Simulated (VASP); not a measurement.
Given:

```xyz
4
Lattice="4.0877 0.0000 0.0506 0.0000 4.0873 0.0000 -0.0448 0.0000 5.7659" Properties=species:S:1:pos:R:3 pbc="T T T"
Ag     3.0584     3.0655     4.3546
Ag     0.9845     1.0218     1.4618
Br     1.0107     1.0218     4.3400
Br     3.0321     3.0655     1.4764
```

The numbers are results of r2SCAN meta-GGA, VASP's PBE PAW potentials (set 64) (plane waves; VASP), not measurements. Numerical set-up: 400 eV cut-off, 6×6×5 Γ-centred mesh, tetrahedra with Blöchl corrections, potentials Ag Br.

Question: Tabulate the total density of states (states/eV per cell) against energy (eV; zero at the valence-band maximum or, without a gap, the Fermi level).

Answer: 
(E (eV), DOS (states/eV)): (-9.99, 0.00); (-9.39, 0.00); (-8.79, 0.00); (-8.19, 0.00); (-7.59, 0.00); (-6.99, 0.00); (-6.39, 0.00); (-5.67, 0.00); (-5.07, 0.36); (-4.47, 6.53); (-3.87, 10.8); (-3.27, 3.58); (-2.67, 8.92); (-2.07, 18.7); (-1.47, 4.70); (-0.87, 4.09); (-0.27, 3.02); (0.33, 0.00); (1.05, 0.00); (1.65, 0.01); (2.25, 0.10); (2.85, 0.55); (3.45, 1.17); (4.05, 2.19); (4.65, 2.48)
Within 2 eV below the valence-band maximum the largest weight inside VASP's projection spheres is Ag d, then Br p.

The structure comes from a computed database's AgBr entry (P2_1/m); how it stands against other phases isn't given here. It was relaxed first.
